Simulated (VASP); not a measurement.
**Te2Mo: computed properties**

These are PBEsol GGA, VASP's PBE PAW potentials (set 64) (plane waves; VASP) values and carry that method's errors.

space group: P-3m1 (164)
cell: a = b = 3.490 Å, c = 23.236 Å, α = β = 90.00°, γ = 120.00°
band gap (over mesh and band path): 0.95 eV
smallest direct gap (over mesh and band path): 1.16 eV
band-edge character: indirect, A to K-Γ at 0.44

```
CELL_PARAMETERS angstrom
      3.48969     0.00000     0.00000
     -1.74484     3.02216     0.00000
      0.00000     0.00000    23.23565
ATOMIC_POSITIONS crystal
  Te 0.33333 0.66667 0.07190
  Te 0.66667 0.33333 0.92810
  Te 0.66667 0.33333 0.77257
  Te 0.33333 0.66667 0.22743
  Mo 0.33333 0.66667 0.85020
  Mo 0.66667 0.33333 0.14980
```

The cell holds vacuum, so volume and density refer to the whole cell.  The cell holds a wide vacuum, so values per volume refer to the whole cell. Unless said otherwise, spin-orbit coupling is left out, though it shifts the bands of the heavy elements here.

The cell is a sheet with vacuum, built from a database entry that may be metastable or hypothetical.
